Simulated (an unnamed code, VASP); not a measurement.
## BP in two plane-wave programs

Aim: how closely do two programs agree when they are given the same cell, functional and k mesh? The cell is generated by rule, not measured, and may not be a known phase. Of the first pair: The structure shown is the start of the unnamed-code relaxation below; VASP solves that cell, so the two are compared at the walk's first step.

Program: the unnamed code. Level of theory: plane waves, with VASP 6.6.1 beside it; PBE. Results are calculated unless marked as measured.

**1. Set-up**

It takes space group R3m (No. 160, trigonal). Conventional cell: a = 3.111 Å, b = 3.111 Å, c = 8.063 Å, α = 90.00°, β = 90.00°, γ = 120.00°. B has 4 P at 1.92 to 2.02 Å nearest. Nearest to P lie 4 B at 1.92 to 2.02 Å. Farther neighbours are not listed.

**2. The unnamed code: relaxation, PBE**

The unnamed code runs on its default PAW (the set named soft_2) files.

The two programs are compared at the cell with which this relaxation starts, whose forces are those of its first step.

input.yaml

```yaml
crystal:
  lattice:
    - [3.111, 0.0, 0.0]
    - [-1.5555, 2.6942050312, 0.0]
    - [0.0, 0.0, 8.0631591837]
  atoms:
    - { symbol: B, position: [0.0, 0.0, 0.0] }
    - { symbol: P, position: [0.0, 0.0, 0.25] }
    - { symbol: B, position: [0.3333333333, 0.6666666667, 0.3333333333] }
    - { symbol: P, position: [0.3333333333, 0.6666666667, 0.5833333333] }
    - { symbol: B, position: [0.6666666667, 0.3333333333, 0.6666666667] }
    - { symbol: P, position: [0.6666666667, 0.3333333333, 0.9166666667] }
kpoints:
  mp_grid: { grid: [8, 8, 4] }
scf:
  occupations: { method: fixed }
  max_iter: 120
hamiltonian:
  xc: pbe
output: {}
relax:
  f_tol: 0.01
  max_steps: 40
  cell: { fix: [a, b, angles] }
```

Run with:

```sh
dft run input.yaml --threads 4 --pin off --max-ram 16384MiB --backend cpu --events-out ev --progress --plain --runs-dir out
```

Numbers of over 12 decimals in the logs are rounded to 6 here.

Log:

```text
Engine: dft, aarch64-unknown-linux-gnu
Pseudopotentials: kind: paw
Pseudopotential: B, paw, valence charge 3, recommended cutoff 420 eV (normal), B.paw
Pseudopotential: P, paw, valence charge 5, recommended cutoff 420 eV (normal), P.paw
Functional definition: PBE
  parameter kappa = 0.804
  parameter beta = 0.066725
  exchange = pbe_x(kappa = kappa, mu = beta*pi^2/3)
  correlation = pbe_c(beta = beta)
Crystal: 6 atoms, lattice volume = 67.583 Å³
Basis set: ecut = 420 eV, 1335 PW (Γ), exchange–correlation on 48×48×108 points (8 copies of the dense FFT grid, shifted against one another)
Bands: 18, of which v1, the nominal top of the filled ones, is band 12 counted from 1 (11 counted from 0)
Symmetry: 18 space group operations
Space group: R3m (ITA 160), of the structure as read, at distance tolerance 4.1e-5 Å
k-points: 35 of 256 (time reversal used)
Non-local potential: B, projectors of the file, l = 0: 2, l = 1: 2, l = 2: 1
Non-local potential: P, projectors of the file, l = 0: 2, l = 1: 2, l = 2: 2
PAW form: soft (Blöchl's): semilocal exchange-correlation on the pseudo side does not see the compensation charge
PAW one-centre angular grid: B, 110 points (default); XC on 64 Gauss nodes
PAW one-centre angular grid: P, 110 points (default); XC on 64 Gauss nodes
Initial density: superposition of atomic densities (neutral atoms: chi_scale 0, normalization atom), corrected by the library's trained network
Initial wavefunctions: pseudopotential atomic-orbital guess
Functional: x = pbe(κ = 0.804, μ = 0.219515), c = pbe(β = 0.066725)
SCF iter   1: F=—  HF=-2737.070606 eV  |F-HF|=—  |Δ(HF+E_count)|=         —  Δρ=1.51e-3  dr2=9.24e-4  ethr=1.77e-3  ⟨swp⟩=5.1  Hψ=3239  notcnv=0  defer=104
preconditioner: auto → none  [insulator: Δε(μ)=0.975 eV  Ē_g=10.951 eV  n_scr=4 (ndim 8)  ℏωp=22.1 eV  f_vac=0.000  ε∞_Penn≈5.1]
SCF iter   2: F=—  HF=-2737.071439 eV  |F-HF|=—  |Δ(HF+E_count)|=   8.33e-4  Δρ=7.09e-4  dr2=1.87e-4  ethr=3.85e-6  ⟨swp⟩=2.2  Hψ=1384  notcnv=0  defer=135
SCF iter   3: F=—  HF=-2737.071539 eV  |F-HF|=—  |Δ(HF+E_count)|=   1.00e-4  Δρ=2.98e-4  dr2=1.94e-5  ethr=7.77e-7  ⟨swp⟩=2.1  Hψ=918  notcnv=0  defer=118
SCF iter   4: F=—  HF=-2737.071586 eV  |F-HF|=—  |Δ(HF+E_count)|=   4.74e-5  Δρ=5.66e-5  dr2=1.32e-6  ethr=8.10e-8  ⟨swp⟩=2.4  Hψ=967  notcnv=0  defer=107
iter 5 did not close the SCF: its close was put off for the readings that it lacked (scf_convergence_deferred on its scf_iter line)
SCF iter   5: F=-2737.071588 eV  HF=-2737.071588 eV  |F-HF|=2.15e-8  |Δ(HF+E_count)|=   1.30e-6  Δρ=6.61e-6  dr2=1.61e-8  ethr=5.50e-9  ⟨swp⟩=2.0  Hψ=996  notcnv=0  defer=109
SCF iter   6: F=-2737.071588 eV  HF=-2737.071588 eV  |F-HF|=8.49e-10  |Δ(HF+E_count)|=   2.70e-8  Δρ=1.37e-6  dr2=8.05e-10  ethr=6.72e-11  ⟨swp⟩=1.7  Hψ=1807  notcnv=0
SCF 1 converged in 6 iterations: F = -2737.071588 eV  dr2 = 8.05e-10
  greatest PAW one-centre occupation: 0.776 electrons in one spin orbital (limit 2), on the P atom at site 5 (counted from 0), in its partial waves of l = 0
relax step   1: F+E_penalty+E_count = -2737.07158767 eV  Δ(F+E_penalty+E_count) = +0.000e0 eV  max|allowed force component| = 4.543e-1 eV/Å  Δτ_max = 0.0000 Å  P = +8.395 GPa  Ω = 67.583 Å³  fix = [a, b, alpha, beta, gamma]  reactions: a +16.547, b +16.547 GPa  (6 SCF iters, dr2 threshold 1.00e-7 eV, accepted)
[...]
relax step   4: F+E_penalty+E_count = -2737.11517032 eV  Δ(F+E_penalty+E_count) = -7.959e-5 eV  max|allowed force component| = 8.987e-4 eV/Å  Δτ_max = 0.0003 Å  P = +11.008 GPa  Ω = 66.484 Å³  energy of the carried Pulay correction = +9.682e-4 eV  fix = [a, b, alpha, beta, gamma]  reactions: a +16.532, b +16.532 GPa  (3 SCF iters, dr2 threshold 6.00e-7 eV, accepted)
[...]
relax step   5: F+E_penalty+E_count = -2737.11436250 eV  Δ(F+E_penalty+E_count) = +8.078e-4 eV  max|allowed force component| = 7.627e-4 eV/Å  Δτ_max = 0.0000 Å  P = +10.991 GPa  Ω = 66.484 Å³  fix = [a, b, alpha, beta, gamma]  reactions: a +16.524, b +16.524 GPa  stress off target by 7.40e-2 GPa on what of the cell is left free  SCF on the basis re-selected at this cell (its energy is not comparable with the rows above)  (5 SCF iters)
[...]
relax step   6: F+E_penalty+E_count = -2737.11437435 eV  Δ(F+E_penalty+E_count) = -1.186e-5 eV  max|allowed force component| = 8.038e-5 eV/Å  Δτ_max = 0.0000 Å  P = +11.022 GPa  Ω = 66.474 Å³  energy of the carried Pulay correction = +9.432e-6 eV  fix = [a, b, alpha, beta, gamma]  reactions: a +16.532, b +16.532 GPa  (3 SCF iters, dr2 threshold 1.37e-8 eV, accepted)
[...]
relax step   7: F+E_penalty+E_count = -2737.11436444 eV  Δ(F+E_penalty+E_count) = +9.918e-6 eV  max|allowed force component| = 6.569e-5 eV/Å  Δτ_max = 0.0000 Å  P = +11.022 GPa  Ω = 66.474 Å³  fix = [a, b, alpha, beta, gamma]  reactions: a +16.533, b +16.533 GPa  stress off target by 1.07e-4 GPa on what of the cell is left free  SCF on the basis re-selected at this cell (its energy is not comparable with the rows above)  (3 SCF iters)
basis re-selected at this cell: Δ(F+E_penalty+E_count) = +9.918e-6 eV, ΔP = +0.000 GPa vs the last step (what re-selecting the basis moved, of the pressure what is left beyond the Pulay correction that the steps carried, after the strain that the cell walked since its last selection, with what the two solves' SCF thresholds leave and, on support functions, any second-order correction that the steps lacked; it is no m [...]
SCF converged after 3 iterations
Free energy (F): -2737.114364 eV
Harris-Foulkes:  -2737.114364 eV  (|F-HF|=9.09e-13)
Internal energy: -2737.114364 eV  (E = F + TS)
E sigma→0 (E₀):  -2737.114364 eV
Fermi energy:    10.149662 eV
--- Per-component energies (eV) ---
  E_band       = 79.365901
  E_kinetic    = 373.292622
  E_local      = -192.619703  (includes V_loc(G=0)·N_el)
  E_nonlocal   = 136.194699
  E_hartree    = 49.296502
  E_xc         = -287.282955
  E_vxc        = -305.110020  (∫ρ·V_xc dr)
  E_paw        = -1944.321649  (= ΣΔE_a)
  E_vpaw       = -30.984683  (= ΣTr[D̂ρ^β])
  E_aug_tail   = 0.000001  (compensation charges beyond the density's cutoff)
  E_ewald      = -871.673882
  E_smearing   = -0.000000  (= −TS)
  E_closure    = 0.000000  (closes the sum)
  Σ components = -2737.114364   (vs F -2737.114364, Δ=0.00e0)
--- Forces (eV/Å), atoms counted from 1 ---
  atom   1  B      0.00000000     0.00000000     0.00006563
  atom   2  P      0.00000000    -0.00000000    -0.00006575
  atom   3  B      0.00000000     0.00000000     0.00006563
  atom   4  P      0.00000000    -0.00000000    -0.00006575
  atom   5  B     -0.00000000     0.00000000     0.00006563
  atom   6  P      0.00000000    -0.00000000    -0.00006575
  max |Σ_I F_I| component: 3.75e-7 eV/Å
--- Stress (GPa, compression-positive) ---
       16.532598       0.000000       0.000000
       -0.000000      16.532598      -0.000000
        0.000000      -0.000000      -0.000107
  P = ⅓ Tr σ = 11.0217 GPa (110.217 kbar)
--- Relaxed structure (5 steps of the walk, 5 accepted, 2 SCFs on fresh bases) ---
  F+E_penalty+E_count = -2737.11436444 eV   max|allowed force component| = 6.569e-5 eV/Å   (the final SCF, on the basis selected at the relaxed cell)
  cell:  # Å, volume = 66.4735 Å³
    - [3.111000, 0, 0]
    - [-1.555500, 2.694205, 0]
    - [0, 0, 7.930819]
  atoms:
    - { symbol: B, position: [4.144140445720644e-19, 0, 0.00124724] }
    - { symbol: P, position: [-4.1441404457206435e-19, 0, 0.248753] }
    - { symbol: B, position: [0.333333, 0.666667, 0.334581] }
    - { symbol: P, position: [0.333333, 0.666667, 0.582086] }
    - { symbol: B, position: [0.666667, 0.333333, 0.667914] }
    - { symbol: P, position: [0.666667, 0.333333, 0.915419] }
```

It took 6.3 s on 4 threads of Arm Neoverse V1, shared host; peak memory 0.4 GiB.

**3. VASP: single point, PBE, start cell, pair 1**

The same cell, functional and mesh now go to VASP, with its own data sets.

Lines of VASP's logs that name or quote its potential files are left out.

INCAR

```
SYSTEM = BP
PREC = Accurate
ENCUT = 420
EDIFF = 1E-06
NELM = 120
ISMEAR = 0
SIGMA = 0.01
LREAL = .FALSE.
ALGO = Normal
GGA = PE
NBANDS = 18
LORBIT = 11
LWAVE = .FALSE.
LCHARG = .FALSE.
ISIF = 2
LASPH = .TRUE.
GGA_COMPAT = .FALSE.
EFERMI = MIDGAP
KPAR = 2
```

POSCAR

```
BP
1.0
    3.1110000000      0.0000000000      0.0000000000
   -1.5555000000      2.6942050000      0.0000000000
    0.0000000000      0.0000000000      8.0631590000
B P
3 3
Direct
    0.0000000000      0.0000000000      0.0000000000
    0.3333333952      0.6666667904      0.3333333747
    0.6666666048      0.3333332096      0.6666666253
    0.0000000000      0.0000000000      0.2500000310
    0.3333333952      0.6666667904      0.5833334057
    0.6666666048      0.3333332096      0.9166666563
```

KPOINTS

```
Automatic mesh
0
Gamma
8 8 4
0 0 0
```

The projector-augmented-wave data sets are B and P (PBE family, release 64).

Run with:

```sh
mpirun -np 2 vasp_std
```

Log:

```text
[banner, memory and clock lines left out]
running    2 mpi-ranks, on    1 nodes
 distrk:  each k-point on    1 cores,    2 groups
 distr:  one band on    1 cores,    1 groups

 POSCAR found type information on POSCAR B P
 POSCAR found :  2 types and       6 ions
 LDA part: xc-table for (Slater+PW92), standard interpolation
 POSCAR, INCAR and KPOINTS ok, starting setup
 FFT: planning ... GRIDC
 FFT: planning ... GRID_SOFT
 FFT: planning ... GRID
 WAVECAR not read
 entering main loop
       N       E                     dE             d eps       ncg     rms          rms(c)
DAV:   1     0.553470027671E+02    0.55347E+02   -0.98781E+03  1260   0.102E+03
DAV:   2    -0.373980144961E+02   -0.92745E+02   -0.89148E+02  1658   0.176E+02
DAV:   3    -0.409027231910E+02   -0.35047E+01   -0.34899E+01  1656   0.357E+01
DAV:   4    -0.409344492043E+02   -0.31726E-01   -0.31687E-01  1806   0.362E+00
DAV:   5    -0.409347877402E+02   -0.33854E-03   -0.33839E-03  1718   0.345E-01    0.133E+01
DAV:   6    -0.388590576859E+02    0.20757E+01   -0.41243E+00  1450   0.997E+00    0.726E+00
DAV:   7    -0.385422129380E+02    0.31684E+00   -0.10149E+00  1720   0.508E+00    0.188E+00
DAV:   8    -0.385232789610E+02    0.18934E-01   -0.91616E-02  1514   0.171E+00    0.478E-01
DAV:   9    -0.385247419118E+02   -0.14630E-02   -0.36965E-03  1756   0.389E-01    0.149E-01
DAV:  10    -0.385249107754E+02   -0.16886E-03   -0.46358E-04  1472   0.123E-01    0.437E-02
DAV:  11    -0.385249724813E+02   -0.61706E-04   -0.71621E-05  1636   0.598E-02    0.345E-02
DAV:  12    -0.385249732866E+02   -0.80527E-06   -0.29993E-06  1534   0.103E-02
   1 F= -.38524973E+02 E0= -.38524973E+02  d E =0.000000E+00
```

(Continued in part 2 of 2.)

[Lines on the potential files, build, host, timing and source positions are cut from VASP's logs without a mark.]

[Logs are printed without paths, hosts, clocks, repeated set-up lines and the standing remarks that a program may print on its own settings, such as how far it seeks lower states.]

[Hosts, paths, dates, database ids (printed as entryN), source tags and the programs' standing remarks are cut or masked in the printed files.]

[VASP runs that did not converge can be left out without a line of their own.]
